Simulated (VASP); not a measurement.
Output of a VASP run:

File OUTCAR:
```
 ion  position               nearest neighbor table
   1  0.000  0.000  0.000-   2 2.74   2 2.74   2 2.74   2 2.74
   2  0.250  0.250  0.250-   1 2.74   1 2.74   1 2.74   1 2.74
  LATTYP: Found a face centered cubic cell.
 ALAT       =     6.3361685006
 Subroutine PRICEL returns:
 Original cell was already a primitive cell.
 Subroutine GETGRP returns: Found 24 space group operations
The static configuration has the point symmetry T_d .
The dynamic configuration has the point symmetry T_d .
 Subroutine INISYM returns: Found 24 space group operations
 Subroutine IBZKPT returns following result:
 Found     56 irreducible k-points:

 Following reciprocal coordinates:
            Coordinates               Weight
  0.000000  0.000000  0.000000      1.000000
  0.090909  0.000000  0.000000      8.000000
  0.181818  0.000000  0.000000      8.000000
  0.272727  0.000000  0.000000      8.000000
  0.363636  0.000000  0.000000      8.000000
  0.454545  0.000000  0.000000      8.000000
  0.090909  0.090909  0.000000      6.000000
  0.181818  0.090909  0.000000     24.000000
  0.272727  0.090909  0.000000     24.000000
  0.363636  0.090909  0.000000     24.000000
  0.454545  0.090909  0.000000     24.000000
 -0.454545  0.090909  0.000000     24.000000
 -0.363636  0.090909  0.000000     24.000000
 -0.272727  0.090909  0.000000     24.000000
 -0.181818  0.090909  0.000000     24.000000
 -0.090909  0.090909  0.000000     12.000000
  0.181818  0.181818  0.000000      6.000000
  0.272727  0.181818  0.000000     24.000000
  0.363636  0.181818  0.000000     24.000000
  0.454545  0.181818  0.000000     24.000000
 -0.454545  0.181818  0.000000     24.000000
 -0.363636  0.181818  0.000000     24.000000
 -0.272727  0.181818  0.000000     24.000000
 -0.181818  0.181818  0.000000     12.000000
  0.272727  0.272727  0.000000      6.000000
  0.363636  0.272727  0.000000     24.000000
  0.454545  0.272727  0.000000     24.000000
 -0.454545  0.272727  0.000000     24.000000
 -0.363636  0.272727  0.000000     24.000000
 -0.272727  0.272727  0.000000     12.000000
  0.363636  0.363636  0.000000      6.000000
  0.454545  0.363636  0.000000     24.000000
 -0.454545  0.363636  0.000000     24.000000
 -0.363636  0.363636  0.000000     12.000000
  0.454545  0.454545  0.000000      6.000000
 -0.454545  0.454545  0.000000     12.000000
  0.272727  0.181818  0.090909     24.000000
  0.363636  0.181818  0.090909     48.000000
  0.454545  0.181818  0.090909     48.000000
 -0.454545  0.181818  0.090909     48.000000
   k-points           NKPTS =     56   k-points in BZ     NKDIM =     56   number of bands    NBANDS=     13
   number of dos      NEDOS =    601   number of ions     NIONS =      2
   total plane-waves  NPLWV =  46656
   dimension x,y,z NGX =    36 NGY =   36 NGZ =   36
   dimension x,y,z NGXF=    72 NGYF=   72 NGZF=   72
   ions per type =               1   1
   PREC   = accura    normal or accurate (medium, high low for compatibility)
   ISTART =      0    job   : 0-new  1-cont  2-samecut
   ICHARG =      2    charge: 1-file 2-atom 10-const
   ISPIN  =      1    spin polarized calculation?
   LNONCOLLINEAR =      F non collinear calculations
   LSORBIT =      F    spin-orbit coupling
   INIWAV =      1    electr: 0-lowe 1-rand  2-diag
   ENCUT  =  520.0 eV  38.22 Ry    6.18 a.u.   8.33  8.33  8.33*2*pi/ulx,y,z
   NELM   =    100;   NELMIN=  2; NELMDL= -5     # of ELM steps
   EDIFF  = 0.1E-06   stopping-criterion for ELM
   LREAL  =      F    real-space projection
   NLSPLINE    = F    spline interpolate recip. space projectors
   LMAXMIX     =    6 max onsite mixed and CHGCAR
   VOSKOWN=      0    Vosko Wilk Nusair interpolation
   EDIFFG = 0.1E-05   stopping-criterion for IOM
   NSW    =      0    number of steps for IOM
   NBLOCK =      1;   KBLOCK =      1    inner block; outer block
   IBRION =     -1    ionic relax: 0-MD 1-quasi-New 2-CG
...
```

File OSZICAR:
```
       N       E                     dE             d eps       ncg     rms          rms(c)
DAV:   1     0.114406858338E+03    0.11441E+03   -0.84939E+03  1456   0.121E+03
DAV:   2     0.142774005937E+01   -0.11298E+03   -0.10741E+03  1626   0.278E+02
DAV:   3    -0.373748978028E+01   -0.51652E+01   -0.51429E+01  1741   0.605E+01
DAV:   4    -0.376754893536E+01   -0.30059E-01   -0.30055E-01  1586   0.478E+00
DAV:   5    -0.376772923063E+01   -0.18030E-03   -0.18029E-03  1711   0.352E-01    0.641E+00
DAV:   6    -0.347864147489E+01    0.28909E+00   -0.60437E-01  2141   0.112E+01    0.514E+00
DAV:   7    -0.347280615149E+01    0.58353E-02   -0.11671E-01  1591   0.275E+00    0.240E+00
DAV:   8    -0.347371866630E+01   -0.91251E-03   -0.13274E-02  1516   0.160E+00    0.194E-01
DAV:   9    -0.347379694748E+01   -0.78281E-04   -0.19265E-03  1726   0.641E-01    0.658E-02
DAV:  10    -0.347386527098E+01   -0.68323E-04   -0.21909E-04  1496   0.198E-01    0.379E-02
DAV:  11    -0.347391696436E+01   -0.51693E-04   -0.13481E-04  1476   0.113E-01    0.188E-02
DAV:  12    -0.347391327537E+01    0.36890E-05   -0.15742E-05  1696   0.592E-02    0.692E-03
DAV:  13    -0.347391433805E+01   -0.10627E-05   -0.30431E-06  1501   0.117E-02    0.194E-03
DAV:  14    -0.347391454723E+01   -0.20918E-06   -0.69345E-07  1501   0.614E-03    0.221E-03
DAV:  15    -0.347391457930E+01   -0.32070E-07   -0.26196E-08  1203   0.127E-03
   1 F= -.34739146E+01 E0= -.34739146E+01  d E =0.000000E+00
```

**OUTCAR**
```
------------------------ aborting loop because EDIFF is reached ----------------------------------------
  FORCE on cell =-STRESS in cart. coord.  units (eV):
  Direction    XX          YY          ZZ          XY          YZ          ZX
  --------------------------------------------------------------------------------------
  Total        0.0029121      0.0029121      0.0029121     -0.0000000      0.0000000     -0.0000000
  in kB        0.0733672      0.0733672      0.0733672     -0.0000000      0.0000000     -0.0000000
  external PRESSURE =       0.0733672 kB  Pullay stress =       0.0000000 kB
  volume of cell :       63.59
      direct lattice vectors                 reciprocal lattice vectors
     0.000000000  3.168084250  3.168084250    -0.157824086  0.157824086  0.157824086
     3.168084250  0.000000000  3.168084250     0.157824086 -0.157824086  0.157824086
     3.168084250  3.168084250  0.000000000     0.157824086  0.157824086 -0.157824086
  FREE ENERGIE OF THE ION-ELECTRON SYSTEM (eV)
  ---------------------------------------------------
  free  energy   TOTEN  =        -3.4739145793 eV

  energy  without entropy=       -3.4739145793  energy(sigma->0) =       -3.47391458

 total charge

# of ion       s       p       d       tot
------------------------------------------
    1        0.698   0.325   9.397  10.420
    2        1.466   2.269   0.024   3.759
--------------------------------------------------
tot          2.164   2.594   9.421  14.179
```
(Selected blocks of OUTCAR.)

File POSCAR:
```
HgSe
1
    0.0000000000     3.1680842503     3.1680842503
    3.1680842503     0.0000000000     3.1680842503
    3.1680842503     3.1680842503     0.0000000000
Hg Se
1 1
Direct
  0.0000000000   0.0000000000   0.0000000000
  0.2500000000   0.2500000000   0.2500000000
```

Task: Write an INCAR and KPOINTS that could have produced this output.

Result: This is not unique; one that fits is the input of the run itself, revPBE GGA, plane waves, VASP's PBE PAW potentials (set 64).

INCAR:
```
# general
SYSTEM   =  HgSe
PREC     =  Accurate
ENCUT    =  520
LREAL    =  .FALSE.
LASPH    =  .TRUE.

# electronic loop
EDIFF    =  1E-7
NELM     =  100   # most electronic steps
ALGO     =  Normal
LMAXMIX  =  6   # l cut-off of mixed one-centre charges

# smearing
ISMEAR   =  -5   # tetrahedra, Bloechl

# functional
GGA      =  RE   # revPBE

# ions
ISIF     =  2

# output
LWAVE    =  .FALSE.
LCHARG   =  .TRUE.
LORBIT   =  11   # lm-projected
NEDOS    =  601
```

KPOINTS:
```
Automatic mesh
0
Gamma
11 11 11
0 0 0
```

POTCAR, in this order: Hg Se (PBE.64 set). Program: vasp_std.

For a metal the tetrahedron method with Blöchl corrections gives inexact stress and forces.

The compound is HgSe in the zinc blende structure. It was relaxed first, which changed the volume by +13 %.
